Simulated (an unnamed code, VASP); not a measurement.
# HfTe2: VASP beside the unnamed code

Aim: how closely do two programs agree when they are given the same cell, functional and k mesh? The cell is taken from a series of runs on this material, whose earlier steps may have relaxed, scaled, displaced or heated it; both programs get it as it stands.

Program: the unnamed code. Level of theory: plane waves, with VASP 6.6.1 beside it; LDA. Results are calculated unless marked as measured.

### Step 1. Set-up

The cell holds 3 atoms: 1 Hf and 2 Te. Cell: a = 3.802 Å, b = 3.888 Å, c = 31.000 Å, α = 90.0°, β = 90.0°, γ = 119.3°. Vacuum lies along c.

Coordinates:

```cif
data_structure
_symmetry_space_group_name_H-M 'P 1'
_symmetry_Int_Tables_number 1
_cell_length_a 3.8019
_cell_length_b 3.8878
_cell_length_c 31.0000
_cell_angle_alpha 90.000
_cell_angle_beta 90.000
_cell_angle_gamma 119.272
_cell_volume 399.70
loop_
_atom_site_label
_atom_site_type_symbol
_atom_site_fract_x
_atom_site_fract_y
_atom_site_fract_z
_atom_site_occupancy
Hf1 Hf 0.33547 0.67094 0.32258 1
Te2 Te 0.66560 0.33120 0.38110 1
Te3 Te 0.66560 0.33120 0.26406 1
```

### Step 2. VASP: zone-centre phonons, LDA

Second derivatives magnify differences that forces hide, and they need a tight electronic threshold.

Lines of VASP's logs that name or quote its potential files are left out.

The input, INCAR:

```
SYSTEM = HfTe2
PREC = Accurate
ENCUT = 500
EDIFF = 1E-08
NELM = 120
ISMEAR = 0
SIGMA = 0.02
LREAL = .FALSE.
ALGO = Normal
GGA = PW92
NBANDS = 17
LASPH = .TRUE.
LORBIT = 11
LWAVE = .FALSE.
LCHARG = .FALSE.
ISIF = 2
IBRION = 8
GGA_COMPAT = .FALSE.
EFERMI = MIDGAP
NELMDL = -8
KPAR = 2
```

The input, POSCAR:

```
HfTe2
1.0
    3.8019208911      0.0000000000      0.0000000000
   -1.9009604455      3.3913368772      0.0000000000
    0.0000000000      0.0000000000     31.0000000000
Hf Te
1 2
Direct
    0.3354688531      0.6709377062      0.3225806452
    0.6655989068      0.3311978135      0.3811008256
    0.6655989068      0.3311978135      0.2640604648
```

The input, KPOINTS:

```
Automatic mesh
0
Gamma
12 12 1
0 0 0
```

Potentials, in the order of the species: Hf_pv and Te (LDA family, release 64).

Started as:

```console
$ mpirun -np 2 vasp_std
```

Numbers of over 12 decimals in the logs are rounded to 6 here.

The program printed:

```text
[banner, memory and clock lines left out]
running    2 mpi-ranks, on    1 nodes
 distrk:  each k-point on    1 cores,    2 groups
 distr:  one band on    1 cores,    1 groups

 POSCAR found type information on POSCAR HfTe
 POSCAR found :  2 types and       3 ions
|                                                                             |
|               ----> ADVICE to this user running VASP <----                  |
|                                                                             |
|     You enforced a specific xc type in the INCAR file but a different       |
|     [... a line on the potential file left out ...]
|     I HOPE YOU KNOW WHAT YOU ARE DOING!                                     |
|                                                                             |

 LDA part: xc-table for (Slater(with rela. corr.)+PW92), standard interpolation
 POSCAR, INCAR and KPOINTS ok, starting setup
 FFT: planning ... GRIDC
 FFT: planning ... GRID_SOFT
 FFT: planning ... GRID
 WAVECAR not read
 entering main loop
       N       E                     dE             d eps       ncg     rms          rms(c)
DAV:   1     0.946044004609E+02    0.94604E+02   -0.85429E+03  1822   0.865E+02
DAV:   2    -0.111998281501E+02   -0.10580E+03   -0.10384E+03  1981   0.151E+02
DAV:   3    -0.208433426682E+02   -0.96435E+01   -0.95960E+01  2175   0.448E+01
DAV:   4    -0.211009524054E+02   -0.25761E+00   -0.25734E+00  2375   0.803E+00
DAV:   5    -0.211040811528E+02   -0.31287E-02   -0.31280E-02  2320   0.938E-01
DAV:   6    -0.211041727063E+02   -0.91553E-04   -0.91549E-04  2375   0.114E-01
DAV:   7    -0.211041742741E+02   -0.15679E-05   -0.15678E-05  2300   0.164E-02
DAV:   8    -0.211041743176E+02   -0.43508E-07   -0.43390E-07  2337   0.214E-03    0.423E+01
DAV:   9    -0.202144100641E+02    0.88976E+00   -0.32049E+00  1613   0.744E+00    0.305E+01
DAV:  10    -0.201987739642E+02    0.15636E-01   -0.17970E+00  1817   0.642E+00    0.118E+01
DAV:  11    -0.200910391294E+02    0.10773E+00   -0.45828E-01  1769   0.298E+00    0.808E-01
DAV:  12    -0.200901942573E+02    0.84487E-03   -0.36191E-02  1922   0.899E-01    0.104E+00
DAV:  13    -0.200902017087E+02   -0.74513E-05   -0.59590E-03  1717   0.381E-01    0.353E-01
DAV:  14    -0.200901859339E+02    0.15775E-04   -0.97017E-04  1678   0.158E-01    0.286E-01
[...]
DAV:  27    -0.200909696967E+02   -0.44719E-06   -0.24003E-09  1601   0.257E-04    0.320E-04
DAV:  28    -0.200909706844E+02   -0.98770E-06   -0.11509E-08  1301   0.241E-04    0.315E-04
DAV:  29    -0.200909709857E+02   -0.30127E-06   -0.25532E-09  1507   0.176E-04    0.433E-04
DAV:  30    -0.200909711670E+02   -0.18128E-06   -0.63091E-10  1456   0.962E-05    0.354E-04
DAV:  31    -0.200909712231E+02   -0.56137E-07    0.33566E-10  1426   0.566E-05    0.123E-04
DAV:  32    -0.200909712446E+02   -0.21438E-07    0.59747E-10  1179   0.408E-05    0.169E-05
DAV:  33    -0.200909712568E+02   -0.12287E-07    0.63099E-10  1296   0.289E-05    0.399E-05
DAV:  34    -0.200909712594E+02   -0.25275E-08    0.71485E-10   820   0.110E-05
   1 F= -.20090971E+02 E0= -.20090971E+02  d E =-.243549E-06
 Linear response reoptimize wavefunctions to high precision
DAV:   1    -0.200909712603E+02   -0.96225E-09    0.72295E-10  1188   0.797E-06
DAV:   2    -0.200909712603E+02   -0.10004E-10    0.72125E-10   806   0.259E-06
 Linear response DOF=           6
 Linear response progress:
  Degree of freedom:   1/  6
       N       E                     dE             d eps       ncg     rms          rms(c)
RMM:   1    -0.211080653159E+00   -0.21108E+00    0.48015E+00  2718   0.129E+01
RMM:   2    -0.220023152840E+00   -0.89425E-02   -0.38887E-02  3829   0.121E+00    0.608E-01
RMM:   3    -0.219796630730E+00    0.22652E-03   -0.23088E-03  5284   0.219E-01    0.283E-01
RMM:   4    -0.219534210678E+00    0.26242E-03   -0.23103E-04  5420   0.656E-02    0.176E-01
RMM:   5    -0.219327164327E+00    0.20705E-03   -0.44396E-05  5442   0.321E-02    0.234E-02
RMM:   6    -0.219304052622E+00    0.23112E-04   -0.10971E-05  5726   0.995E-03    0.651E-03
RMM:   7    -0.219302715980E+00    0.13366E-05   -0.57998E-06  5703   0.315E-03    0.394E-03
RMM:   8    -0.219301556247E+00    0.11597E-05   -0.10440E-06  5843   0.119E-03    0.164E-03
RMM:   9    -0.219300754681E+00    0.80157E-06   -0.65887E-07  5914   0.525E-04    0.147E-04
RMM:  10    -0.219300567294E+00    0.18739E-06   -0.20938E-07  6005   0.233E-04    0.544E-05
RMM:  11    -0.219300506453E+00    0.60841E-07   -0.27815E-07  5989   0.125E-04    0.419E-05
RMM:  12    -0.219300439206E+00    0.67246E-07   -0.74691E-08  6103   0.698E-05    0.388E-05
RMM:  13    -0.219300434467E+00    0.47397E-08   -0.22845E-07  6025   0.416E-05    0.313E-05
RMM:  14    -0.219300401811E+00    0.32656E-07   -0.65022E-08  5564   0.264E-05    0.224E-05
RMM:  15    -0.219300396087E+00    0.57246E-08   -0.62008E-08  5504   0.175E-05    0.145E-05
 first order change of Fermi-energy   0.23152E-03
 force on displaced ion       1 direction 1 :  -5.711   0.001   0.000
 Linear response progress:
  Degree of freedom:   2/  6
       N       E                     dE             d eps       ncg     rms          rms(c)
RMM:   1    -0.212272318849E+00   -0.21227E+00    0.47765E+00  1580   0.128E+01
RMM:   2    -0.220815610729E+00   -0.85433E-02   -0.39206E-02  2239   0.122E+00    0.576E-01
[...]
RMM:   4    -0.263039314207E+00    0.35328E-03   -0.39038E-04  3168   0.878E-02    0.167E-01
RMM:   5    -0.262824957827E+00    0.21436E-03   -0.96238E-05  3213   0.450E-02    0.906E-02
RMM:   6    -0.262717575202E+00    0.10738E-03   -0.42849E-05  2901   0.296E-02    0.756E-03
RMM:   7    -0.262726678813E+00   -0.91036E-05    0.84248E-06  3257   0.988E-03    0.102E-02
RMM:   8    -0.262730693441E+00   -0.40146E-05    0.23636E-05  3336   0.450E-03    0.812E-03
RMM:   9    -0.262736201112E+00   -0.55077E-05    0.16704E-05  3159   0.333E-03    0.144E-03
RMM:  10    -0.262734800876E+00    0.14002E-05    0.11949E-05  3211   0.186E-03    0.802E-04
RMM:  11    -0.262734437014E+00    0.36386E-06    0.12470E-05  3160   0.109E-03    0.302E-04
RMM:  12    -0.262733744303E+00    0.69271E-06    0.96411E-06  2898   0.807E-04    0.649E-04
RMM:  13    -0.262733916273E+00   -0.17197E-06    0.69921E-06  3235   0.420E-04    0.463E-04
RMM:  14    -0.262733797670E+00    0.11860E-06    0.34446E-06  2868   0.299E-04    0.159E-04
RMM:  15    -0.262733654435E+00    0.14323E-06    0.18249E-06  3204   0.216E-04    0.673E-05
RMM:  16    -0.262733603693E+00    0.50742E-07    0.14662E-06  3328   0.110E-04    0.252E-05
RMM:  17    -0.262733530271E+00    0.73422E-07    0.81209E-07  3175   0.831E-05    0.434E-05
RMM:  18    -0.262733515298E+00    0.14972E-07    0.60342E-07  3262   0.455E-05    0.116E-05
RMM:  19    -0.262733493047E+00    0.22251E-07    0.40677E-07  3055   0.357E-05    0.972E-06
RMM:  20    -0.262733485950E+00    0.70970E-08    0.28587E-07  2999   0.232E-05    0.982E-06
RMM:  21    -0.262733499704E+00   -0.13753E-07    0.18121E-07  2946   0.145E-05    0.290E-06
RMM:  22    -0.262733500106E+00   -0.40214E-09    0.95810E-08  2792   0.139E-05    0.132E-06
 first order change of Fermi-energy   0.69056E-04
 force on displaced ion       1 direction 3 :  -0.000  -0.003 -12.016
 Linear response progress:
  Degree of freedom:   4/  6
       N       E                     dE             d eps       ncg     rms          rms(c)
RMM:   1    -0.432031568515E-01   -0.43203E-01    0.41144E-02  6156   0.102E+00
RMM:   2    -0.441074862827E-01   -0.90433E-03   -0.20396E-03  4641   0.237E-01    0.266E-01
RMM:   3    -0.441980990960E-01   -0.90613E-04   -0.25991E-04  4338   0.849E-02    0.162E-01
RMM:   4    -0.444163703541E-01   -0.21827E-03   -0.10615E-04  4233   0.524E-02    0.793E-03
RMM:   5    -0.444013882346E-01    0.14982E-04   -0.54498E-06  4645   0.135E-02    0.488E-03
RMM:   6    -0.443901356050E-01    0.11253E-04   -0.64245E-07  4557   0.488E-03    0.279E-03
RMM:   7    -0.443879477600E-01    0.21878E-05   -0.18715E-08  4836   0.141E-03    0.139E-03
RMM:   8    -0.443876737441E-01    0.27402E-06    0.52404E-09  4980   0.425E-04    0.444E-04
RMM:   9    -0.443879224793E-01   -0.24874E-06   -0.13463E-08  4889   0.145E-04    0.132E-04
RMM:  10    -0.443879712644E-01   -0.48785E-07   -0.73537E-09  4975   0.445E-05    0.287E-05
RMM:  11    -0.443879523478E-01    0.18917E-07    0.12518E-09  4820   0.128E-05    0.198E-05
RMM:  12    -0.443879191556E-01    0.33192E-07   -0.40628E-09  4309   0.935E-06    0.410E-06
RMM:  13    -0.443879204799E-01   -0.13243E-08    0.87419E-10  4837   0.339E-06    0.230E-06
 first order change of Fermi-energy  -0.64380E-05
 force on displaced ion       2 direction 1 :  -2.030   0.022  -0.003
 Linear response progress:
  Degree of freedom:   5/  6
       N       E                     dE             d eps       ncg     rms          rms(c)
RMM:   1    -0.439040382708E-01   -0.43904E-01    0.43351E-02  3570   0.102E+00
RMM:   2    -0.446872779319E-01   -0.78324E-03   -0.21536E-03  2680   0.242E-01    0.267E-01
RMM:   3    -0.447710200689E-01   -0.83742E-04   -0.26716E-04  2513   0.883E-02    0.165E-01
RMM:   4    -0.449782678981E-01   -0.20725E-03   -0.10301E-04  2442   0.531E-02    0.842E-03
RMM:   5    -0.449636853722E-01    0.14583E-04   -0.52946E-06  2667   0.135E-02    0.517E-03
RMM:   6    -0.449520654596E-01    0.11620E-04   -0.79849E-07  2622   0.486E-03    0.307E-03
RMM:   7    -0.449491502554E-01    0.29152E-05   -0.82923E-08  2864   0.145E-03    0.147E-03
RMM:   8    -0.449490915056E-01    0.58750E-07   -0.11241E-08  2862   0.425E-04    0.444E-04
RMM:   9    -0.449492595690E-01   -0.16806E-06   -0.27700E-09  2762   0.143E-04    0.994E-05
RMM:  10    -0.449493556449E-01   -0.96076E-07   -0.37163E-11  2809   0.600E-05    0.319E-05
RMM:  11    -0.449493320973E-01    0.23548E-07    0.55005E-10  2662   0.206E-05    0.328E-05
RMM:  12    -0.449493031084E-01    0.28989E-07   -0.18205E-09  2578   0.132E-05    0.975E-06
RMM:  13    -0.449493113266E-01   -0.82182E-08   -0.24295E-09  2610   0.110E-05    0.963E-06
 first order change of Fermi-energy  -0.34491E+00
 force on displaced ion       2 direction 2 :  -0.000  -2.513   0.146
 Linear response progress:
  Degree of freedom:   6/  6
       N       E                     dE             d eps       ncg     rms          rms(c)
RMM:   1    -0.805468069047E-01   -0.80547E-01    0.62070E-02  3512   0.107E+00
RMM:   2    -0.804317712556E-01    0.11504E-03   -0.25071E-03  2777   0.257E-01    0.428E-01
RMM:   3    -0.802165622221E-01    0.21521E-03   -0.51496E-04  2485   0.106E-01    0.240E-01
RMM:   4    -0.801678765916E-01    0.48686E-04   -0.13752E-04  2423   0.529E-02    0.750E-02
RMM:   5    -0.801572106040E-01    0.10666E-04   -0.27147E-05  2523   0.242E-02    0.144E-02
RMM:   6    -0.801494202876E-01    0.77903E-05   -0.17055E-06  2623   0.737E-03    0.830E-03
RMM:   7    -0.801454944426E-01    0.39258E-05   -0.62575E-07  2654   0.371E-03    0.269E-03
RMM:   8    -0.801469734812E-01   -0.14790E-05   -0.64971E-08  2590   0.129E-03    0.209E-03
RMM:   9    -0.801486733840E-01   -0.16999E-05   -0.56229E-08  2697   0.831E-04    0.677E-04
RMM:  10    -0.801492981043E-01   -0.62472E-06   -0.22709E-08  2574   0.418E-04    0.219E-04
RMM:  11    -0.801499613913E-01   -0.66329E-06   -0.15704E-08  2658   0.292E-04    0.101E-04
RMM:  12    -0.801510077761E-01   -0.10464E-05   -0.52524E-08  2743   0.441E-04    0.220E-04
RMM:  13    -0.801511035128E-01   -0.95737E-07   -0.43204E-09  2817   0.128E-04    0.730E-05
RMM:  14    -0.801513740342E-01   -0.27052E-06   -0.77826E-09  2753   0.140E-04    0.728E-05
RMM:  15    -0.801514703728E-01   -0.96339E-07   -0.11444E-08  2840   0.130E-04    0.979E-05
RMM:  16    -0.801514610414E-01    0.93315E-08    0.90362E-09  2729   0.186E-05    0.476E-05
 first order change of Fermi-energy   0.96428E+00
 force on displaced ion       2 direction 3 :   0.000   0.185  -8.988
 Linear response finished
```

From OUTCAR (step 2):

```text
ion  position               nearest neighbor table
   1  0.335  0.671  0.323-   2 2.87   3 2.87   2 2.87   3 2.87   2 2.88   3 2.88
   2  0.666  0.331  0.381-   1 2.87   1 2.87   1 2.88   3 3.63
   3  0.666  0.331  0.264-   1 2.87   1 2.87   1 2.88   2 3.63

  LATTYP: Found a base centered orthorhombic cell.
 ALAT       =     3.8019208911
 B/A-ratio  =     1.7840123318
 C/A-ratio  =     8.1537730237

 Subroutine GETGRP returns: Found  4 space group operations
 (whereof  2 operations were pure point group operations)

The static configuration has the point symmetry C_1h.
 The point group associated with its full space group is C_2v.

 Found     43 irreducible k-points:

   k-points           NKPTS =     43   k-points in BZ     NKDIM =     43   number of bands    NBANDS=     17

   dimension x,y,z NGX =    28 NGY =   28 NGZ =  240
   dimension x,y,z NGXF=    56 NGYF=   56 NGZF=  480

   ENCUT  =  500.0 eV  36.75 Ry    6.06 a.u.   6.93  7.09 56.52*2*pi/ulx,y,z

   NELECT =      22.0000    total number of electrons

 k-points in reciprocal lattice and weights: Automatic mesh
   0.00000000  0.00000000  0.00000000       0.007
   0.08333333 -0.00000000  0.00000000       0.028
   0.16666667 -0.00000000  0.00000000       0.028
   0.25000000 -0.00000000  0.00000000       0.028
   0.33333333  0.00000000  0.00000000       0.028
   0.41666667  0.00000000  0.00000000       0.028
   0.50000000 -0.00000000  0.00000000       0.014
   0.00000000  0.08333333  0.00000000       0.014
   0.08333333  0.08333333  0.00000000       0.028
[...]
0.16666667  0.41666667  0.00000000       0.014
   0.00000000  0.50000000  0.00000000       0.007

 average (electrostatic) potential at core
       1 -46.1850       2 -97.4472       3 -97.4472

  Total       -0.4993901     -1.5247453      0.0430754     -0.0000000      0.0000000      0.0000000
  in kB       -2.0017728     -6.1118431      0.1726651     -0.0000000      0.0000000      0.0000000
  external PRESSURE =      -2.6469836 kB  Pullay stress =       0.0000000 kB

  energy-cutoff  :      500.00
  volume of cell :      399.70
      direct lattice vectors                 reciprocal lattice vectors
     3.801920891  0.000000000  0.000000000     0.263024936  0.147434483  0.000000000
    -1.900960445  3.391336877  0.000000000     0.000000000  0.294868966  0.000000000
     0.000000000  0.000000000 31.000000000     0.000000000  0.000000000  0.032258065

 POSITION                                       TOTAL-FORCE (eV/Angst)
 -----------------------------------------------------------------------------------
      0.00000      2.27538     10.00000         0.000000      0.001586      0.000000
      1.90096      1.12320     11.81413        -0.000000     -0.000793      0.013706
      1.90096      1.12320      8.18587        -0.000000     -0.000793     -0.013706
 -----------------------------------------------------------------------------------
    total drift:                                0.000000      0.000052     -0.000017

 Eigenvectors and eigenvalues of the dynamical matrix
 ----------------------------------------------------

   1 f  =    5.288455 THz    33.228342 2PiTHz  176.403867 cm-1    21.871282 meV
             X         Y         Z           dx          dy          dz
      0.000000  2.275376 10.000000     0.000000    0.000000   -0.766974
      1.900960  1.123203 11.814126    -0.000000   -0.014594    0.453500
      1.900960  1.123203  8.185874     0.000000    0.014594    0.453500

   2 f  =    4.791519 THz    30.106003 2PiTHz  159.827875 cm-1    19.816122 meV
             X         Y         Z           dx          dy          dz
      0.000000  2.275376 10.000000     0.000000    0.052501   -0.000000
      1.900960  1.123203 11.814126    -0.000000   -0.030907    0.705455
      1.900960  1.123203  8.185874    -0.000000   -0.030907   -0.705455

   3 f  =    3.993968 THz    25.094839 2PiTHz  133.224422 cm-1    16.517716 meV
             X         Y         Z           dx          dy          dz
      0.000000  2.275376 10.000000     0.000000    0.764939   -0.000000
      1.900960  1.123203 11.814126    -0.000000   -0.452881   -0.048305
      1.900960  1.123203  8.185874    -0.000000   -0.452881    0.048305

   4 f  =    3.646288 THz    22.910306 2PiTHz  121.627089 cm-1    15.079830 meV
             X         Y         Z           dx          dy          dz
      0.000000  2.275376 10.000000     0.766896   -0.000000    0.000000
      1.900960  1.123203 11.814126    -0.453801    0.000000    0.000000
      1.900960  1.123203  8.185874    -0.453801    0.000000   -0.000000

   5 f  =    1.740786 THz    10.937679 2PiTHz   58.066359 cm-1     7.199308 meV
             X         Y         Z           dx          dy          dz
      0.000000  2.275376 10.000000    -0.000000    0.000000   -0.016035
      1.900960  1.123203 11.814126     0.000000    0.706956    0.009191
      1.900960  1.123203  8.185874    -0.000000   -0.706956    0.009191

   6 f  =    1.516808 THz     9.530388 2PiTHz   50.595283 cm-1     6.273013 meV
             X         Y         Z           dx          dy          dz
      0.000000  2.275376 10.000000    -0.000000    0.000000   -0.000000
      1.900960  1.123203 11.814126    -0.707107    0.000000    0.000000
      1.900960  1.123203  8.185874     0.707107   -0.000000    0.000000

   7 f/i=    0.000642 THz     0.004037 2PiTHz    0.021431 cm-1     0.002657 meV
             X         Y         Z           dx          dy          dz
      0.000000  2.275376 10.000000    -0.000000    0.000000    0.641477
      1.900960  1.123203 11.814126    -0.000000    0.000222    0.542451
      1.900960  1.123203  8.185874    -0.000000   -0.000222    0.542451

   8 f/i=    0.001145 THz     0.007196 2PiTHz    0.038201 cm-1     0.004736 meV
             X         Y         Z           dx          dy          dz
      0.000000  2.275376 10.000000     0.641771   -0.000000    0.000000
      1.900960  1.123203 11.814126     0.542277   -0.000000    0.000000
      1.900960  1.123203  8.185874     0.542277   -0.000000    0.000000

   9 f/i=    0.002395 THz     0.015050 2PiTHz    0.079899 cm-1     0.009906 meV
             X         Y         Z           dx          dy          dz
      0.000000  2.275376 10.000000     0.000000    0.641960   -0.000000
      1.900960  1.123203 11.814126     0.000000    0.542166   -0.000135
      1.900960  1.123203  8.185874     0.000000    0.542166    0.000135

 ELASTIC MODULI CONTR FROM IONIC RELAXATION (kBar)
 Direction    XX          YY          ZZ          XY          YZ          ZX
 --------------------------------------------------------------------------------
 XX         -43.5562    -15.7885    -92.9544     -0.0000      0.0000      0.0000
 YY         -15.7885    -37.3345    -94.5726     -0.0000      0.0000      0.0000
 ZZ         -92.9544    -94.5726   -315.6163     -0.0000      0.0000      0.0000
 XY          -0.0000     -0.0000     -0.0000    -23.8884      0.0000     -0.0000
 YZ           0.0000      0.0000      0.0000      0.0000    -38.7840     -0.0000
 ZX           0.0000      0.0000      0.0000     -0.0000     -0.0000    -25.7992
 --------------------------------------------------------------------------------
```

[end of part 1 of 2]

[Lines on the potential files, build, host, timing and source positions are cut from VASP's logs without a mark.]

[Logs are printed without paths, hosts, clocks, repeated set-up lines and the standing remarks that a program may print on its own settings, such as how far it seeks lower states.]

[Hosts, paths, dates, database ids (printed as entryN), source tags and the programs' standing remarks are cut or masked in the printed files.]

[VASP runs that did not converge can be left out without a line of their own.]
